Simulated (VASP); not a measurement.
Output of a VASP run:

File OUTCAR:
```
 ion  position               nearest neighbor table
   1  0.000  0.000  0.000-   3 1.93   6 1.93   5 1.97   4 1.97   4 1.97   5 1.97
   2  0.500  0.500  0.500-   4 1.93   5 1.93   3 1.97   6 1.97   3 1.97   6 1.97
   3  0.309  0.309  0.000-   1 1.93   2 1.97   2 1.97
   4  0.809  0.191  0.500-   2 1.93   1 1.97   1 1.97
   5  0.191  0.809  0.500-   2 1.93   1 1.97   1 1.97
   6  0.691  0.691  0.000-   1 1.93   2 1.97   2 1.97
  LATTYP: Found a simple tetragonal cell.
 ALAT       =     4.4227402472
 C/A-ratio  =     0.7096676112
 Subroutine PRICEL returns:
 Original cell was already a primitive cell.
 Subroutine GETGRP returns: Found 16 space group operations
The static configuration has the point symmetry D_2h.
 The point group associated with its full space group is D_4h.
The dynamic configuration has the point symmetry D_2h.
 Subroutine INISYM returns: Found 16 space group operations
 Subroutine IBZKPT returns following result:
 Found     60 irreducible k-points:

 Following reciprocal coordinates:
            Coordinates               Weight
  0.000000  0.000000  0.000000      1.000000
  0.142857  0.000000  0.000000      4.000000
  0.285714  0.000000  0.000000      4.000000
  0.428571  0.000000  0.000000      4.000000
  0.142857  0.142857  0.000000      4.000000
  0.285714  0.142857  0.000000      8.000000
  0.428571  0.142857  0.000000      8.000000
  0.285714  0.285714  0.000000      4.000000
  0.428571  0.285714  0.000000      8.000000
  0.428571  0.428571  0.000000      4.000000
  0.000000  0.000000  0.100000      2.000000
  0.142857  0.000000  0.100000      8.000000
  0.285714  0.000000  0.100000      8.000000
  0.428571  0.000000  0.100000      8.000000
  0.142857  0.142857  0.100000      8.000000
  0.285714  0.142857  0.100000     16.000000
  0.428571  0.142857  0.100000     16.000000
  0.285714  0.285714  0.100000      8.000000
  0.428571  0.285714  0.100000     16.000000
  0.428571  0.428571  0.100000      8.000000
  0.000000  0.000000  0.200000      2.000000
  0.142857  0.000000  0.200000      8.000000
  0.285714  0.000000  0.200000      8.000000
  0.428571  0.000000  0.200000      8.000000
  0.142857  0.142857  0.200000      8.000000
  0.285714  0.142857  0.200000     16.000000
  0.428571  0.142857  0.200000     16.000000
  0.285714  0.285714  0.200000      8.000000
  0.428571  0.285714  0.200000     16.000000
  0.428571  0.428571  0.200000      8.000000
  0.000000  0.000000  0.300000      2.000000
  0.142857  0.000000  0.300000      8.000000
  0.285714  0.000000  0.300000      8.000000
  0.428571  0.000000  0.300000      8.000000
  0.142857  0.142857  0.300000      8.000000
  0.285714  0.142857  0.300000     16.000000
  0.428571  0.142857  0.300000     16.000000
  0.285714  0.285714  0.300000      8.000000
  0.428571  0.285714  0.300000     16.000000
  0.428571  0.428571  0.300000      8.000000
   k-points           NKPTS =     60   k-points in BZ     NKDIM =     60   number of bands    NBANDS=     25
   number of dos      NEDOS =    301   number of ions     NIONS =      6
   total plane-waves  NPLWV =  36288
   dimension x,y,z NGX =    36 NGY =   36 NGZ =   28
   dimension x,y,z NGXF=    72 NGYF=   72 NGZF=   56
   ions per type =               2   4
   PREC   = accura    normal or accurate (medium, high low for compatibility)
   ISTART =      0    job   : 0-new  1-cont  2-samecut
   ICHARG =      2    charge: 1-file 2-atom 10-const
   ISPIN  =      1    spin polarized calculation?
   LNONCOLLINEAR =      F non collinear calculations
   LSORBIT =      F    spin-orbit coupling
   INIWAV =      1    electr: 0-lowe 1-rand  2-diag
   ENCUT  =  620.0 eV  45.57 Ry    6.75 a.u.   8.98  8.98  6.37*2*pi/ulx,y,z
   NELM   =    100;   NELMIN=  2; NELMDL= -5     # of ELM steps
   EDIFF  = 0.1E-05   stopping-criterion for ELM
   LREAL  =      F    real-space projection
   NLSPLINE    = F    spline interpolate recip. space projectors
...
```

**OSZICAR**
```
...
DAV:   8    -0.485594129588E+02    0.13011E-06   -0.82906E-07  1861   0.129E-02
   2 F= -.44905189E+02 E0= -.44905306E+02  d E =0.686121E-01
       N       E                     dE             d eps       ncg     rms          rms(c)
DAV:   1    -0.489882054087E+02   -0.42879E+00   -0.77404E+00  3198   0.284E+01    0.594E+00
DAV:   2    -0.487983067208E+02    0.18990E+00   -0.46639E-01  3006   0.506E+00    0.341E+00
DAV:   3    -0.487677370792E+02    0.30570E-01   -0.15064E-01  4174   0.384E+00    0.105E+00
DAV:   4    -0.487670661297E+02    0.67095E-03   -0.42912E-03  3615   0.585E-01    0.471E-01
DAV:   5    -0.487669035454E+02    0.16258E-03   -0.38325E-04  3659   0.131E-01    0.134E-02
DAV:   6    -0.487669089342E+02   -0.53889E-05   -0.16108E-05  4104   0.321E-02    0.113E-02
DAV:   7    -0.487669099739E+02   -0.10397E-05   -0.93978E-07  2016   0.642E-03    0.526E-03
DAV:   8    -0.487669099672E+02    0.67221E-08   -0.24309E-07  1753   0.526E-03
   3 F= -.44987509E+02 E0= -.44987616E+02  d E =-.137086E-01
       N       E                     dE             d eps       ncg     rms          rms(c)
DAV:   1    -0.487658798310E+02    0.10301E-02   -0.52322E-04  3178   0.234E-01    0.482E-02
DAV:   2    -0.487658671275E+02    0.12704E-04   -0.31537E-05  3080   0.419E-02    0.265E-02
DAV:   3    -0.487658650805E+02    0.20470E-05   -0.10153E-05  3430   0.312E-02    0.794E-03
DAV:   4    -0.487658650339E+02    0.46554E-07   -0.32883E-07  1599   0.511E-03
   4 F= -.44987510E+02 E0= -.44987618E+02  d E =-.137095E-01
       N       E                     dE             d eps       ncg     rms          rms(c)
DAV:   1    -0.487649959623E+02    0.86912E-03   -0.22256E-01  3001   0.374E+00    0.424E-01
DAV:   2    -0.487632809676E+02    0.17150E-02   -0.74278E-03  4012   0.801E-01    0.264E-01
DAV:   3    -0.487624816092E+02    0.79936E-03   -0.15569E-03  3973   0.316E-01    0.903E-02
DAV:   4    -0.487624485765E+02    0.33033E-04   -0.20536E-04  3811   0.114E-01    0.317E-02
DAV:   5    -0.487624447488E+02    0.38277E-05   -0.12579E-05  4098   0.365E-02    0.554E-03
DAV:   6    -0.487624445915E+02    0.15735E-06   -0.78822E-07  1762   0.808E-03
   5 F= -.44987814E+02 E0= -.44987825E+02  d E =-.304074E-03
       N       E                     dE             d eps       ncg     rms          rms(c)
DAV:   1    -0.487646415801E+02   -0.21968E-02   -0.36914E-02  3001   0.152E+00    0.173E-01
DAV:   2    -0.487643563330E+02    0.28525E-03   -0.12269E-03  4012   0.326E-01    0.108E-01
DAV:   3    -0.487642235654E+02    0.13277E-03   -0.25963E-04  3987   0.129E-01    0.369E-02
DAV:   4    -0.487642180159E+02    0.55495E-05   -0.33740E-05  3847   0.465E-02    0.133E-02
DAV:   5    -0.487642173291E+02    0.68680E-06   -0.16948E-06  1978   0.153E-02
   6 F= -.44988065E+02 E0= -.44988115E+02  d E =-.554638E-03
       N       E                     dE             d eps       ncg     rms          rms(c)
DAV:   1    -0.487653755709E+02   -0.11576E-02   -0.78329E-02  3002   0.220E+00    0.117E-01
DAV:   2    -0.487653844677E+02   -0.88969E-05   -0.16865E-03  4081   0.380E-01    0.986E-02
DAV:   3    -0.487653482213E+02    0.36246E-04   -0.41290E-05  3875   0.519E-02    0.535E-02
DAV:   4    -0.487653352506E+02    0.12971E-04   -0.19204E-05  3823   0.339E-02    0.921E-03
DAV:   5    -0.487653352282E+02    0.22476E-07   -0.11239E-06  1592   0.112E-02
   7 F= -.44988302E+02 E0= -.44988361E+02  d E =-.237355E-03
```

**OUTCAR**
```
------------------------ aborting loop because EDIFF is reached ----------------------------------------
  FORCE on cell =-STRESS in cart. coord.  units (eV):
  Direction    XX          YY          ZZ          XY          YZ          ZX
  --------------------------------------------------------------------------------------
  Total        3.7320431      3.7320431      3.7395420     -0.0000000      0.0000000      0.0000000
  in kB       98.8088558     98.8088558     99.0073959     -0.0000000      0.0000000      0.0000000
  external PRESSURE =      -1.1249642 kB  Pullay stress =     100.0000000 kB
  volume of cell :       60.51
      direct lattice vectors                 reciprocal lattice vectors
     4.395770458  0.000000000  0.000000000     0.227491406  0.000000000  0.000000000
    -0.000000000  4.395770458  0.000000000    -0.000000000  0.227491406  0.000000000
     0.000000000  0.000000000  3.131780745     0.000000000  0.000000000  0.319307155
  FREE ENERGIE OF THE ION-ELECTRON SYSTEM (eV)
  ---------------------------------------------------
  free  energy   TOTEN  =       -48.7653352282 eV

  energy  without entropy=      -48.7655120254  energy(sigma->0) =      -48.76539416
  enthalpy is  TOTEN    =       -44.9883022289 eV   P V=        3.7770329992

 reached required accuracy - stopping structural energy minimisation
```
(Selected blocks of OUTCAR.)

**POSCAR**
```
IrO2
1
    4.4227402472     0.0000000000     0.0000000000
    0.0000000000     4.4227402472     0.0000000000
    0.0000000000     0.0000000000     3.1386755061
Ir O
2 4
Direct
  0.0000000000   0.0000000000   0.0000000000
  0.5000000000   0.5000000000   0.5000000000
  0.3091661626   0.3091661626   0.0000000000
  0.8091661626   0.1908338374   0.5000000000
  0.1908338374   0.8091661626   0.5000000000
  0.6908338374   0.6908338374   0.0000000000
```

Write an INCAR and KPOINTS that could have produced this output.

This is not unique; one that fits is the input of the run itself, LDA (Ceperley-Alder, Perdew-Zunger), plane waves, VASP's LDA PAW potentials (set 64).

### KPOINTS
```
kpoints
0
G
7 7 10
```

INCAR:
```
# general
SYSTEM  = IrO2
PREC    = Accurate
ENCUT   = 620
LREAL   = .False.
LASPH   = .True.   # aspherical one-centre terms

# electronic loop
EDIFF   = 1E-6   # SCF stop (eV)
NELM    = 100
ALGO    = Normal   # blocked Davidson
LMAXMIX = 6

# smearing
ISMEAR  = 1   # Methfessel-Paxton
SIGMA   = 0.1   # width (eV)

# ions
IBRION  = 2   # conjugate gradients
NSW     = 40
ISIF    = 3
EDIFFG  = -0.02   # ionic stop
PSTRESS = 100

# output
LWAVE   = .False.
LCHARG  = .False.
```

POTCAR, in this order: Ir O (LDA.64 set). Program: vasp_std.

The compound is IrO2 in the rutile structure. This run relaxes it under an external pressure of 10 GPa. Symmetry was kept, so distortions that lower it aren't found.
